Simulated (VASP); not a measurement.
All values below come from HSE06 screened hybrid, VASP's PBE PAW potentials (set 64) (plane waves; VASP).

A VASP calculation is set up with these files.

**KPOINTS**
```
Automatic mesh
0
gamma
1 1 1
```

### INCAR
```
SYSTEM=GaSi63
PREC=Normal; ENCUT=400; LREAL=Auto
LASPH=.TRUE.; ISYM=0; NELECT=257.0
EDIFF=1E-5; NELM=50; NELMIN=4
ALGO=Normal; LMAXMIX=4
ISMEAR=0; SIGMA=0.05
GGA=PE; LHFCALC=.TRUE.; AEXX=0.25
HFSCREEN=0.2; PRECFOCK=Fast
ISPIN=2; MAGMOM=64*0.0156; NUPDOWN=1
ISIF=0
LWAVE=.FALSE.; LCHARG=.FALSE.; LORBIT=10
```

**POSCAR**
```
GaSi63
1
   10.9370747004     0.0000000000     0.0000000000
    0.0000000000    10.9370747004     0.0000000000
    0.0000000000     0.0000000000    10.9370747004
Si Ga
63 1
Direct
  0.5000366185   0.0001739449   0.0002966741
  0.6245682143   0.1244982420   0.1247424707
  0.7498985476   0.2499964286   0.0001780706
  0.8754801567   0.3753596013   0.1246588832
  0.7498695935   0.9999224016   0.2502557956
  0.8756782270   0.1245065117   0.3753592229
  0.0000077773   0.9999761840   0.9999719815
  0.1251158694   0.1251429664   0.1250713092
  0.2502446169   0.2502032965   0.0001976548
  0.3751504030   0.3750666298   0.1258635690
  0.4999787921   0.4998965980   0.0001875267
  0.6249613813   0.6249892553   0.1255060426
  0.7498787683   0.7498837570   0.9999546038
  0.8748822596   0.8748720140   0.1250759982
  0.2502761057   0.0003474689   0.2502802947
  0.3752426949   0.1259747418   0.3751624392
  0.5018106938   0.2498346329   0.2498015877
  0.6269647634   0.3735213224   0.3736291079
  0.7505826487   0.4987144471   0.2495940067
  0.8744249257   0.6251285567   0.3751987180
  0.5000230262   0.0000632991   0.4999986829
  0.6249005071   0.1256723565   0.6249495609
  0.7506616882   0.2494400397   0.4985803139
  0.8746106178   0.3749711732   0.6250072484
  0.7497849957   0.0000778632   0.7498300141
  0.8749176973   0.1251154856   0.8748793263
  0.9999093386   0.4999642334   0.0004069098
  0.1244089565   0.6245532299   0.1245948100
  0.2500048805   0.7499832166   0.0001841100
  0.3753987397   0.8757456485   0.1245738446
  0.0002057016   0.2502548482   0.2501795720
  0.1258005083   0.3751400752   0.3750739263
  0.2495830192   0.5016232711   0.2495080824
  0.3731325144   0.6272157055   0.3731850024
  0.4986740995   0.7507327588   0.2493823943
  0.6250629854   0.8743184564   0.3752696097
  0.9998038198   0.9999119142   0.5000635671
  0.1243377047   0.1242829629   0.6245895983
  0.2493422920   0.2494760254   0.5016652175
  0.3724364953   0.3729517772   0.6277932855
  0.6269608365   0.6268978012   0.6276480601
  0.7503794625   0.7503336300   0.5017879684
  0.8753903726   0.8755470953   0.6245643093
  0.2501648297   0.9999821865   0.7498825613
  0.3753862626   0.1243918168   0.8757588613
  0.4985299653   0.2493659218   0.7508114296
  0.6250052953   0.3749282833   0.8747221309
  0.7508303878   0.5013024219   0.7509497922
  0.8758311913   0.6246597379   0.8757608254
  0.0000121406   0.7499456746   0.2502025782
  0.1244247271   0.8758343533   0.3753937633
  0.0000393741   0.5000013687   0.4999564781
  0.1254536844   0.6251004414   0.6248782929
  0.2492981617   0.7508127994   0.4985166120
  0.3750941855   0.8744528499   0.6249841800
  0.0001301664   0.2500838817   0.7499297372
  0.1242333423   0.3753329507   0.8760021821
  0.2489274892   0.4988484726   0.7511154911
  0.3750184208   0.6251256695   0.8747550945
  0.5014900169   0.7508115439   0.7509411269
  0.6246483162   0.8758718002   0.8758171472
  0.9999728917   0.7499635453   0.7498254170
  0.1250984609   0.8749067136   0.8748781214
  0.4994673730   0.5000596992   0.5009228061
```

POTCAR, in this order: Si Ga (PBE.64 set). Program: vasp_gam. Read from the step before: WAVECAR.

The resulting files:

**OSZICAR**
```
       N       E                     dE             d eps       ncg     rms          rms(c)
DAV:   1    -0.381161620118E+03   -0.38116E+03   -0.12960E+01   648   0.818E+00    0.194E+01
DAV:   2    -0.381265949370E+03   -0.10433E+00   -0.30114E-01   720   0.118E+00    0.126E+01
DAV:   3    -0.381260221579E+03    0.57278E-02   -0.16101E-02   738   0.237E-01    0.754E+00
DAV:   4    -0.381270455394E+03   -0.10234E-01   -0.74232E-03   702   0.154E-01    0.438E+00
DAV:   5    -0.381290128662E+03   -0.19673E-01   -0.15125E-02   711   0.198E-01    0.252E+00
DAV:   6    -0.381291447842E+03   -0.13192E-02   -0.86956E-03   729   0.146E-01    0.142E+00
DAV:   7    -0.381291302105E+03    0.14574E-03   -0.27551E-03   747   0.800E-02    0.800E-01
DAV:   8    -0.381291353545E+03   -0.51440E-04   -0.81086E-04   738   0.378E-02    0.455E-01
DAV:   9    -0.381291419060E+03   -0.65515E-04   -0.41495E-04   720   0.204E-02    0.260E-01
DAV:  10    -0.381291484262E+03   -0.65202E-04   -0.32276E-04   720   0.149E-02    0.149E-01
DAV:  11    -0.381291541430E+03   -0.57168E-04   -0.26888E-04   612   0.120E-02    0.870E-02
DAV:  12    -0.381291589279E+03   -0.47850E-04   -0.23297E-04   603   0.107E-02    0.510E-02
DAV:  13    -0.381291629376E+03   -0.40097E-04   -0.20037E-04   531   0.939E-03    0.312E-02
DAV:  14    -0.381291663126E+03   -0.33750E-04   -0.17490E-04   504   0.865E-03    0.207E-02
DAV:  15    -0.381291691900E+03   -0.28773E-04   -0.15189E-04   459   0.808E-03    0.154E-02
DAV:  16    -0.381291716634E+03   -0.24734E-04   -0.13244E-04   468   0.754E-03    0.127E-02
DAV:  17    -0.381291738009E+03   -0.21376E-04   -0.11495E-04   450   0.696E-03    0.112E-02
DAV:  18    -0.381291756483E+03   -0.18474E-04   -0.99596E-05   432   0.644E-03    0.102E-02
DAV:  19    -0.381291772420E+03   -0.15936E-04   -0.86008E-05   441   0.595E-03    0.942E-03
DAV:  20    -0.381291786133E+03   -0.13714E-04   -0.74217E-05   432   0.553E-03    0.872E-03
DAV:  21    -0.381291797908E+03   -0.11774E-04   -0.63751E-05   396   0.515E-03    0.807E-03
DAV:  22    -0.381291808007E+03   -0.10099E-04   -0.54839E-05   432   0.479E-03    0.747E-03
DAV:  23    -0.381291816650E+03   -0.86437E-05   -0.46799E-05   387   0.444E-03
   1 F= -.38129182E+03 E0= -.38129177E+03  d E =-.901573E-04  mag=     1.0000
```

### OUTCAR
```
------------------------ aborting loop because EDIFF is reached ----------------------------------------
  volume of cell :     1308.29
      direct lattice vectors                 reciprocal lattice vectors
    10.937074700  0.000000000  0.000000000     0.091432127  0.000000000  0.000000000
     0.000000000 10.937074700  0.000000000     0.000000000  0.091432127  0.000000000
     0.000000000  0.000000000 10.937074700     0.000000000  0.000000000  0.091432127
 POSITION                                       TOTAL-FORCE (eV/Angst)
 -----------------------------------------------------------------------------------
      5.46894      0.00190      0.00324         0.135736     -0.083487      0.084741
      6.83095      1.36165      1.36432         0.019767     -0.011504     -0.008133
      8.20170      2.73423      0.00195        -0.119530      0.110183      0.078719
      9.57519      4.10534      1.36340         0.005933     -0.012052     -0.006472
      8.20138     10.93623      2.73707        -0.117733     -0.094286     -0.103160
      9.57736      1.36174      4.10533        -0.002469     -0.005376     -0.000958
      0.00009     10.93681     10.93677         0.138202     -0.120237      0.125033
      1.36840      1.36870      1.36791        -0.002467     -0.025595     -0.003846
      2.73694      2.73649      0.00216        -0.119125      0.108642      0.091910
      4.10305      4.10213      1.37658         0.004136     -0.001112     -0.013264
      5.46831      5.46741      0.00205         0.104869     -0.090818      0.068115
      6.83525      6.83555      1.37267         0.002214     -0.004452     -0.008326
      8.20148      8.20153     10.93658        -0.123801      0.104626      0.101103
      9.56865      9.56854      1.36797         0.021359      0.009225     -0.000993
      2.73729      0.00380      2.73733        -0.134153     -0.108218     -0.117802
      4.10406      1.37780      4.10318         0.006121     -0.012095      0.011918
      5.48834      2.73246      2.73210         0.106898      0.085039     -0.068755
      6.85716      4.08523      4.08641        -0.039776      0.033779      0.023057
      8.20918      5.45448      2.72983        -0.103965     -0.104604     -0.067182
      9.56365      6.83708      4.10358         0.002729     -0.015316      0.005386
      5.46879      0.00069      5.46852         0.105683     -0.073562      0.096447
      6.83458      1.37449      6.83512         0.002998     -0.025703      0.003153
      8.21004      2.72814      5.45301        -0.084057      0.081292      0.073965
      9.56568      4.10109      6.83575         0.016809      0.003571      0.005578
      8.20045      0.00085      8.20095        -0.114983     -0.075429     -0.101022
      9.56904      1.36840      9.56862        -0.005575     -0.000617     -0.002147
     10.93608      5.46815      0.00445         0.091526     -0.127269      0.079550
      1.36067      6.83079      1.36270        -0.003408      0.043212     -0.001506
      2.73432      8.20262      0.00201        -0.118814      0.114465      0.101146
      4.10576      9.57810      1.36247        -0.037087      0.005428     -0.001412
      0.00225      2.73706      2.73623         0.100751      0.105422     -0.101336
      1.37589      4.10294      4.10221        -0.018232      0.004296      0.004604
      2.72971      5.48629      2.72889        -0.078885     -0.085359     -0.066051
      4.08098      6.85991      4.08155         0.049522     -0.057075      0.050251
      5.45404      8.21082      2.72751         0.089499      0.067112     -0.064841
      6.83636      9.56249      4.10435        -0.007458      0.020027     -0.000202
     10.93493     10.93611      5.46923         0.094305     -0.076034      0.120243
      1.35989      1.35929      6.83118        -0.006560     -0.010880      0.019146
      2.72708      2.72854      5.48675        -0.074475      0.083574      0.101796
      4.07337      4.07900      6.86622         0.045123      0.047670     -0.055478
      6.85712      6.85643      6.86463        -0.043627     -0.031072     -0.045332
      8.20696      8.20645      5.48809        -0.092260      0.074034      0.097102
      9.57421      9.57592      6.83091         0.007932      0.008904      0.028568
      2.73607     10.93688      8.20152        -0.114962     -0.093843     -0.108918
      4.10563      1.36048      9.57824         0.003597     -0.000153      0.001532
      5.45246      2.72733      8.21168         0.083983      0.077762     -0.072416
      6.83573      4.10062      9.56690         0.000972      0.002032      0.016107
      8.21189      5.48278      8.21319        -0.088183     -0.068190     -0.082562
      9.57903      6.83195      9.57826        -0.011240     -0.002305     -0.002295
      0.00013      8.20221      2.73648         0.114369      0.120842     -0.112680
      1.36084      9.57907      4.10571        -0.003428      0.005973     -0.039008
      0.00043      5.46855      5.46806         0.079731     -0.093732      0.096589
      1.37210      6.83677      6.83434        -0.006436     -0.007178      0.006318
      2.72659      8.21170      5.45231        -0.072351      0.065303      0.085520
      4.10243      9.56396      6.83550         0.008160      0.015493      0.002133
      0.00142      2.73519      8.20204         0.087275      0.109389     -0.101950
      1.35875      4.10504      9.58090        -0.006858     -0.006106      0.009318
      2.72254      5.45594      8.21501        -0.063504     -0.109174     -0.093599
      4.10160      6.83705      9.56726         0.008965     -0.017062     -0.002995
      5.48483      8.21168      8.21310         0.111143      0.064419     -0.091748
      6.83183      9.57948      9.57888         0.010907      0.007904      0.009373
     10.93678      8.20241      8.20090         0.109510      0.101688     -0.111237
      1.36821      9.56892      9.56861        -0.003027      0.008739      0.022863
      5.46271      5.46919      5.47863         0.047711     -0.040150      0.036338
 -----------------------------------------------------------------------------------
    total drift:                               -0.031270      0.003635      0.046268
  FREE ENERGIE OF THE ION-ELECTRON SYSTEM (eV)
  ---------------------------------------------------
  free  energy   TOTEN  =      -381.2918166504 eV

  energy  without entropy=     -381.2917264931  energy(sigma->0) =     -381.29177157

  exchange ACFDT corr.  =         0.00000000  see jH, gK, PRB 81, 115126

 total charge

# of ion       s       p       d       tot
------------------------------------------
    1        0.748   0.980   0.000   1.728
    2        0.749   0.972   0.000   1.721
    3        0.748   0.968   0.000   1.716
    4        0.750   0.972   0.000   1.722
    5        0.748   0.968   0.000   1.716
    6        0.758   0.971   0.000   1.730
    7        0.747   0.968   0.000   1.715
    8        0.750   0.967   0.000   1.717
    9        0.748   0.968   0.000   1.716
   10        0.750   0.965   0.000   1.715
   11        0.748   0.967   0.000   1.715
   12        0.749   0.965   0.000   1.714
   13        0.748   0.968   0.000   1.716
   14        0.750   0.967   0.000   1.717
   15        0.748   0.968   0.000   1.715
   16        0.759   0.964   0.000   1.723
   17        0.748   0.971   0.000   1.719
   18        0.755   0.979   0.000   1.733
   19        0.748   0.971   0.000   1.719
   20        0.758   0.965   0.000   1.723
   21        0.748   0.967   0.000   1.715
   22        0.749   0.965   0.000   1.714
   23        0.749   0.971   0.000   1.719
   24        0.749   0.965   0.000   1.714
...
```
(Selected blocks of OUTCAR.)

The cell is charged, with a uniform compensating background. The supercell is sampled at Γ alone, which is coarse: total energies, pressure and levels can be off, energies of defects by several tenths of an eV.

The cell is a supercell with a defect, built from Si (diamond): Ga_Si, charge -2. Ga on a Si site is an acceptor that takes up one extra electron. The second one, which carries the moment, sits in silicon's conduction band and spreads over the whole cell, so this is no bound charge state of the defect. The cell's shape comes from a PBE relaxation.
